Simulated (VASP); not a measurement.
Input:

```yaml
crystal:
  lattice:
    - [0.00000, 2.61163, 2.61163]
    - [2.61163, 0.00000, 2.61163]
    - [2.61163, 2.61163, 0.00000]
  atoms:
    - { symbol: Mg, position: [0.00000, 0.00000, 0.00000] }
    - { symbol: S, position: [0.50000, 0.50000, 0.50000] }
```

Calculation: PBE GGA, VASP's PBE PAW potentials (set 64) (plane waves; VASP). Numerical set-up: 480 eV cut-off, 8×8×8 Γ-centred mesh, Gaussian smearing of 0.050 eV, potentials Mg S.

Each row applies one change to this cell, which was relaxed at other settings and keeps the small stress of the first row; at a fixed cut-off the stress holds a Pulay part, so it need not integrate to ΔE exactly. Stress is in GPa, positive when the cell is compressed; gaps are those on the k-mesh, and 0.00 means metallic.

| change | ΔE (meV/atom) | σxx | σyy | σzz | largest shear component, with its sign (GPa) | largest force (eV/Å) | gap (eV) |
|---|---|---|---|---|---|---|---|
| none | 0.0 | -0.02 | -0.02 | -0.02 | 0.00 | 0.000 | 2.75 |
| atom 1 (Mg) moved by -0.200 Å along x | 29.4 | 4.55 | -0.31 | -0.31 | 0.00 | 0.656 | 2.76 |
| atom 2 (S) moved by -0.075 Å along x | 3.7 | 0.60 | -0.07 | -0.07 | 0.00 | 0.202 | 2.75 |
| atom 1 (Mg) moved by -0.150 Å along x | 15.7 | 2.52 | -0.19 | -0.19 | 0.00 | 0.447 | 2.76 |
| uniaxial strain of +0.5 % along x | 0.2 | -0.70 | -0.23 | -0.23 | 0.00 | 0.000 | 2.72 |
| atom 1 (Mg) moved by -0.150 Å along y | 15.7 | -0.19 | 2.52 | -0.19 | 0.00 | 0.447 | 2.76 |
| isotropic strain of -1.5 % | 8.9 | 3.70 | 3.70 | 3.70 | 0.00 | 0.000 | 2.85 |
| biaxial strain of -1.5 % in the xy plane | 4.9 | 2.99 | 2.99 | 1.27 | 0.00 | 0.000 | 2.75 |
| uniaxial strain of +1.0 % along x | 0.7 | -1.34 | -0.43 | -0.43 | 0.00 | 0.000 | 2.68 |

Failed runs are left out, and for metals the shear rows, which the mesh's noise covers.

The compound is MgS in the rock salt structure.
